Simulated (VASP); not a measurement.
These are PBE GGA, VASP's PBE PAW potentials (set 64) (plane waves; VASP) values and carry that method's errors.

VASP input:

### INCAR
```
SYSTEM = Ge(100) with 1 NH2
PREC = Normal
ENCUT = 450
EDIFF = 1E-6
NELM = 100
ALGO = Normal
LREAL = Auto
LASPH = .TRUE.
ISMEAR = 0
SIGMA = 0.05
GGA = PE
LMAXMIX = 4
LWAVE = .FALSE.
LCHARG = .FALSE.
NELMIN = 4
LDIPOL = .TRUE.
IDIPOL = 3
DIPOL = 0.5 0.5 0.5
SYMPREC = 1E-4
ISPIN = 2
NUPDOWN = 1
MAGMOM = 43*0.0233
LORBIT = 11
LVHAR = .TRUE.
```

KPOINTS:
```
K-points
0
gamma
4 4 1
0 0 0
```

**POSCAR**
```
Ge(100) with 1 NH2
56.49920
  0.1441767317   0.0000000000   0.0000000000
  0.0000000000   0.1441767317   0.0000000000
  0.0000000000   0.0000000000   0.5000000000
Ge H N
32 10 1
Direct
  0.9999682617   0.9994753618   0.2997412351
  0.2498322282   0.9991920409   0.3491843824
  0.2508991533   0.2473221667   0.4005512448
  0.0000614355   0.2457220122   0.4519045941
  0.9995021745   0.9967430007   0.5059834366
  0.2503591696   0.9886955400   0.5589374492
  0.2469857539   0.2473449026   0.6084299963
  0.9992747567   0.3403914816   0.6542649876
  0.0000748097   0.5001756638   0.3002657264
  0.2500086979   0.4996031342   0.3501483277
  0.2504269835   0.7511726080   0.4005957891
  0.0001203242   0.7490436509   0.4520754505
  0.9992974610   0.4958861381   0.5021887163
  0.2494352509   0.4969117404   0.5528464978
  0.2638468336   0.7313087295   0.6095351297
  0.9994974213   0.6502621354   0.6491787280
  0.5000412863   0.9995038402   0.2997439388
  0.7501098428   0.9991893389   0.3492503280
  0.7492488869   0.2473533863   0.4005589595
  0.4999749043   0.2457878128   0.4521972661
  0.4996862079   0.9991729745   0.5060945785
  0.7482948709   0.9886362544   0.5587815888
  0.7531075327   0.2488758777   0.6074397379
  0.5005127255   0.3789700495   0.6392945808
  0.4999125743   0.4999068620   0.3002535721
  0.7499292547   0.4996925568   0.3501460052
  0.7493747799   0.7512558113   0.4007054962
  0.4994734836   0.7524258247   0.4524672406
  0.4992274106   0.4976949596   0.5017367115
  0.7482602406   0.4981051326   0.5524918339
  0.7353817824   0.7315667947   0.6093893613
  0.4999152283   0.6775699885   0.6682187658
  0.9999205820   0.1513980920   0.2666148796
  0.9999948825   0.8485408828   0.2663717953
  0.0000221444   0.6513148887   0.2667572028
  0.9999404411   0.3489721897   0.2667951451
  0.5000830194   0.1512706191   0.2665288579
  0.5000822889   0.8485204949   0.2664005213
  0.5000490001   0.6511116671   0.2667635261
  0.5000738213   0.3488345829   0.2667338149
  0.9116978268   0.3190391987   0.7377765977
  0.9991202630   0.1482463223   0.7201306121
  0.0050370035   0.2734622906   0.7179623907
```

POTCAR, in this order: Ge H N (PBE.64 set). Program: vasp_std. Read from the step before: WAVECAR.

What VASP printed:

**OUTCAR**
```
 ion  position               nearest neighbor table
   1  1.000  0.999  0.300-  34 1.55  33 1.55   2 2.47  18 2.47
   2  0.250  0.999  0.349-   1 2.47  17 2.47  11 2.49   3 2.49
   3  0.251  0.247  0.401-   2 2.49  20 2.50  10 2.50   4 2.51
   4  0.000  0.246  0.452-  13 2.48  19 2.51   3 2.51   5 2.54
   5  1.000  0.997  0.506-  12 2.53  22 2.53   6 2.53   4 2.54
   6  0.250  0.989  0.559-  21 2.52   7 2.53   5 2.53  15 2.54
   7  0.247  0.247  0.608-  24 2.48   8 2.51   6 2.53  14 2.57
   8  0.999  0.340  0.654-  43 1.88   7 2.51  23 2.52  16 2.53
   9  0.000  0.500  0.300-  36 1.55  35 1.55  10 2.48  26 2.48
  10  0.250  0.500  0.350-  25 2.48   9 2.48  11 2.50   3 2.50
  11  0.250  0.751  0.401-   2 2.49  10 2.50  28 2.50  12 2.50
  12  0.000  0.749  0.452-  13 2.50  11 2.50  27 2.51   5 2.53
  13  0.999  0.496  0.502-   4 2.48  14 2.49  30 2.49  12 2.50
  14  0.249  0.497  0.553-  13 2.49  15 2.49  29 2.49   7 2.57
  15  0.264  0.731  0.610-  14 2.49  16 2.52   6 2.54  32 2.58
  16  0.999  0.650  0.649-  15 2.52  31 2.52   8 2.53
  17  0.500  1.000  0.300-  38 1.55  37 1.55   2 2.47  18 2.47
  18  0.750  0.999  0.349-   1 2.47  17 2.47  19 2.49  27 2.49
  19  0.749  0.247  0.401-  18 2.49  20 2.50  26 2.50   4 2.51
  20  0.500  0.246  0.452-  29 2.48   3 2.50  19 2.50  21 2.52
  21  0.500  0.999  0.506-  22 2.51  28 2.52  20 2.52   6 2.52
  22  0.748  0.989  0.559-  21 2.51  23 2.53   5 2.53  31 2.54
  23  0.753  0.249  0.607-  24 2.48   8 2.52  22 2.53  30 2.56
  24  0.501  0.379  0.639-  23 2.48   7 2.48  32 2.57
...
```

File OSZICAR:
```
       N       E                     dE             d eps       ncg     rms          rms(c)
DAV:   1    -0.180796716489E+03   -0.18080E+03   -0.91287E-05  4542   0.425E-02    0.953E-03
DAV:   2    -0.180796706057E+03    0.10432E-04   -0.60044E-05  4848   0.516E-02    0.704E-03
DAV:   3    -0.180796702020E+03    0.40369E-05   -0.97082E-06  4784   0.198E-02    0.454E-03
DAV:   4    -0.180796701687E+03    0.33283E-06   -0.51588E-06  4456   0.661E-03
   1 F= -.18079670E+03 E0= -.18079526E+03  d E =-.288805E-02  mag=     1.0000
```

**OUTCAR**
```
------------------------ aborting loop because EDIFF is reached ----------------------------------------
  FORCE on cell =-STRESS in cart. coord.  units (eV):
  Direction    XX          YY          ZZ          XY          YZ          ZX
  --------------------------------------------------------------------------------------
  Total        1.4950234      6.1734700     -2.0118241     -0.0837991      2.2581663      0.6445592
  in kB        1.2778248      5.2765818     -1.7195442     -0.0716247      1.9300975      0.5509169
  external PRESSURE =       1.6116208 kB  Pullay stress =       0.0000000 kB
  volume of cell :     1874.51
      direct lattice vectors                 reciprocal lattice vectors
     8.145870000  0.000000000  0.000000000     0.122761596  0.000000000  0.000000000
     0.000000000  8.145870000  0.000000000     0.000000000  0.122761596  0.000000000
     0.000000000  0.000000000 28.249600000     0.000000000  0.000000000  0.035398731
 POSITION                                       TOTAL-FORCE (eV/Angst)
 -----------------------------------------------------------------------------------
      8.14561      8.14160      8.46757        -0.001141     -0.007665     -0.007574
      2.03510      8.13929      9.86432         0.008218     -0.001883      0.005176
      2.04379      2.01465     11.31541        -0.028492     -0.019442      0.097294
      0.00050      2.00162     12.76612         0.000540     -0.094395      0.103243
      8.14181      8.11934     14.29383         0.003040     -0.012957      0.014645
      2.03939      8.05379     15.78976        -0.008637      0.020137      0.058528
      2.01191      2.01484     17.18790        -0.041605      0.088855      0.011258
      8.13996      2.77278     18.48272         0.011441      0.166775     -0.371312
      0.00061      4.07437      8.48239        -0.001115     -0.005191      0.029742
      2.03654      4.06970      9.89155         0.014033     -0.017110      0.034918
      2.03995      6.11895     11.31667        -0.001980     -0.000537      0.084441
      0.00098      6.10161     12.77095        -0.000527      0.030413      0.047766
      8.14015      4.03942     14.18663        -0.016780     -0.009644     -0.067884
      2.03187      4.04778     15.61769         0.017840     -0.131150     -0.119894
      2.14926      5.95715     17.21912        -0.070036     -0.058124      0.032177
      8.14178      5.29695     18.33904        -0.005649      0.371666      0.156382
      4.07327      8.14183      8.46765         0.003470     -0.015819      0.000150
      6.11030      8.13927      9.86618        -0.002199     -0.006913     -0.013680
      6.10328      2.01491     11.31563         0.029117     -0.013713      0.101050
      4.07273      2.00216     12.77439        -0.001643     -0.012836      0.018454
      4.07038      8.13913     14.29697        -0.015663     -0.065780     -0.025391
      6.09551      8.05330     15.78536        -0.003260      0.033488      0.040494
      6.13472      2.02731     17.15993        -0.065221      0.063872     -0.040466
      4.07711      3.08704     18.05982        -0.025384     -0.007509     -0.119050
      4.07222      4.07218      8.48204         0.002444     -0.014970      0.015630
      6.10883      4.07043      9.89148        -0.013933     -0.009789      0.035900
      6.10431      6.11963     11.31977        -0.008952      0.004164      0.075500
      4.06865      6.12916     12.78202         0.010869     -0.024576     -0.001451
      4.06664      4.05416     14.17386        -0.023337      0.047462     -0.092834
      6.09523      4.05750     15.60767        -0.003677     -0.092861     -0.125241
      5.99032      5.95925     17.21501         0.070468     -0.033853      0.021651
      4.07224      5.51940     18.87691        -0.005651      0.023408     -0.035650
      8.14522      1.23327      7.53176        -0.000693     -0.018225     -0.021300
      8.14583      6.91210      7.52490        -0.000069     -0.000887     -0.050600
      0.00018      5.30553      7.53578         0.002138     -0.024420      0.011405
      8.14538      2.84268      7.53686         0.000742      0.022689      0.004212
      4.07361      1.23223      7.52933         0.002170     -0.020220     -0.016856
      4.07361      6.91194      7.52571         0.002196     -0.003184     -0.051061
      4.07333      5.30387      7.53596         0.000562     -0.026051      0.010551
      4.07354      2.84156      7.53512         0.001180      0.020849      0.002912
      7.42657      2.59885     20.84189        -0.255812      0.216344      0.097362
      8.13870      1.20760     20.34340         0.045975     -0.007280      0.070453
      0.04103      2.22759     20.28215         0.375012     -0.353139     -0.021049
 -----------------------------------------------------------------------------------
    total drift:                               -0.077293     -0.051714     -0.045013
  FREE ENERGIE OF THE ION-ELECTRON SYSTEM (eV)
  ---------------------------------------------------
  free  energy   TOTEN  =      -180.7967016872 eV

  energy  without entropy=     -180.7938136362  energy(sigma->0) =     -180.79525766

 total charge

# of ion       s       p       d       tot
------------------------------------------
    1        1.103   1.370   0.081   2.554
    2        1.122   1.243   0.054   2.419
    3        1.131   1.206   0.054   2.391
    4        1.135   1.194   0.053   2.381
    5        1.140   1.161   0.050   2.351
    6        1.142   1.150   0.051   2.343
    7        1.146   1.179   0.049   2.374
    8        1.111   1.192   0.109   2.413
    9        1.103   1.363   0.080   2.547
   10        1.123   1.232   0.053   2.408
   11        1.131   1.207   0.054   2.392
   12        1.136   1.190   0.053   2.379
   13        1.139   1.206   0.055   2.400
   14        1.147   1.181   0.057   2.385
   15        1.147   1.159   0.052   2.358
   16        1.187   1.084   0.037   2.308
   17        1.103   1.368   0.081   2.553
   18        1.122   1.242   0.054   2.419
   19        1.131   1.205   0.054   2.391
   20        1.136   1.199   0.054   2.388
   21        1.138   1.178   0.051   2.368
   22        1.142   1.154   0.051   2.347
   23        1.151   1.183   0.049   2.383
   24        1.207   1.032   0.043   2.282
   25        1.103   1.363   0.081   2.547
   26        1.123   1.231   0.053   2.407
   27        1.131   1.205   0.054   2.390
   28        1.133   1.196   0.053   2.383
   29        1.137   1.211   0.056   2.404
   30        1.147   1.186   0.058   2.391
   31        1.146   1.162   0.052   2.360
   32        1.251   0.977   0.037   2.265
   33        0.537   0.014   0.000   0.551
   34        0.538   0.014   0.000   0.552
   35        0.536   0.014   0.000   0.550
   36        0.537   0.014   0.000   0.551
   37        0.537   0.014   0.000   0.551
   38        0.538   0.014   0.000   0.552
   39        0.537   0.014   0.000   0.550
   40        0.537   0.014   0.000   0.551
   41        0.643   0.084   0.000   0.728
...
```
(Selected blocks of OUTCAR.)

**OUTCAR**
```
 val. band max:       -1.1274039525   @ k =   0.0000   0.0000   0.0000

 cond. band min:      -1.1657101836   @ k =   0.0000   0.0000   0.0000


 Fermi energy:        -1.1117468389

 spin component 1

 k-point     1 :       0.0000    0.0000    0.0000
  band No.  band energies     occupation
      1     -17.9217      1.00000
      2     -13.1499      1.00000
      3     -12.7355      1.00000
      4     -11.9312      1.00000
      5     -11.6245      1.00000
      6     -11.4949      1.00000
      7     -11.4532      1.00000
      8     -11.4292      1.00000
      9     -11.4042      1.00000
     10     -11.3812      1.00000
     11     -10.9097      1.00000
     12     -10.8347      1.00000
     13     -10.7608      1.00000
     14     -10.4930      1.00000
     15      -9.9942      1.00000
     16      -9.6378      1.00000
     17      -9.6137      1.00000
     18      -9.5928      1.00000
     19      -9.5820      1.00000
     20      -9.5437      1.00000
     21      -9.4242      1.00000
     22      -9.4161      1.00000
     23      -8.8038      1.00000
     24      -8.4868      1.00000
     25      -8.2224      1.00000
     26      -8.0760      1.00000
     27      -8.0282      1.00000
     28      -7.9482      1.00000
     29      -7.9125      1.00000
     30      -7.6243      1.00000
     31      -7.5290      1.00000
     32      -7.0324      1.00000
     33      -6.7521      1.00000
     34      -6.6307      1.00000
     35      -6.1171      1.00000
     36      -5.4644      1.00000
     37      -5.3652      1.00000
     38      -4.5460      1.00000
     39      -4.4949      1.00000
     40      -4.4081      1.00000
     41      -4.3258      1.00000
     42      -4.2618      1.00000
     43      -4.1626      1.00000
     44      -4.1215      1.00000
     45      -4.0760      1.00000
     46      -3.9941      1.00000
     47      -3.9455      1.00000
     48      -3.9052      1.00000
     49      -3.8731      1.00000
...
```

This is a static run at fixed positions, converged electronically; the geometry is not relaxed, with forces up to about 0.5 eV/Å.  At this cut-off the stress carries a Pulay error, which pulls relaxed volumes low.

The cell is a thin slab with vacuum, built from Ge (diamond).
